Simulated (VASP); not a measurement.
VASP runs on RuAl (CsCl type) share one base input (PBE GGA, plane waves, VASP's PBE PAW potentials (set 64)) and change the settings named in each case.

### KPOINTS
```
Automatic mesh
0
Gamma
11 11 11
0 0 0
```

**POSCAR**
```
RuAl
6.0958320
  0.4884394780   0.0000000000   0.0000000000
  0.0000000000   0.4943079140   0.0000000000
  0.0000000000   0.0000000000   0.5000000000
Al Ru
1 1
Cartesian
  0.2442197390   0.2471539570   0.2500000000
  0.0124307847   0.0000000000   0.0000000000
```

**INCAR**
```
SYSTEM = RuAl
PREC = Accurate
ENCUT = 400
EDIFF = 1E-6
NELM = 100
ALGO = Normal
LREAL = .FALSE.
LASPH = .TRUE.
ISMEAR = 1
SIGMA = 0.1
GGA = PE
LMAXMIX = 4
LWAVE = .FALSE.
LCHARG = .FALSE.
ISIF = 2
```

POTCAR, in this order: Al Ru_pv (PBE.64 set). Program: vasp_std.

```
change                                           E(σ→0) (eV/atom)  pressure (GPa)
-----------------------------------------------  ----------------  --------------
base run                                                  -7.1117           -1.81
ENCUT = 520, POTCAR Al_GW Ru_pv (PBE.64 set)              -7.1185      (withheld)
ENCUT = 520, POTCAR Al Ru_sv (PBE.64 set)                 -7.1351           -1.60
ENCUT = 520, POTCAR Al Ru (PBE.64 set)                    -7.1132           -1.27
ENCUT = 800, POTCAR Al_sv_GW Ru_pv (PBE.64 set)           -7.1252      (withheld)
ENCUT = 520                                               -7.1127           -1.36
ENCUT = 800                                               -7.1128           -1.31
```

### Question
Fill in the missing entries.

### Answer

- ENCUT = 800, POTCAR Al_sv_GW Ru_pv (PBE.64 set), pressure (GPa): -1.56
- ENCUT = 520, POTCAR Al_GW Ru_pv (PBE.64 set), pressure (GPa): -1.50

Energies of different potentials or functionals have different zeros.  The base run's pressure lies -0.50 GPa from that at 800 eV (Pulay error).

Left out are runs that ran out of time, are held back, or changed the cell or the kind of run, fixed moments of cells without a moment, rows past the twelfth, gaps on odd meshes, pressures of charged cells and columns that move by less than the noise.

The compound is RuAl in the CsCl type structure. The cell was not relaxed at this level, it is distorted from the ideal structure. The electron count is odd and the run is not spin-polarised, which forces a metal.
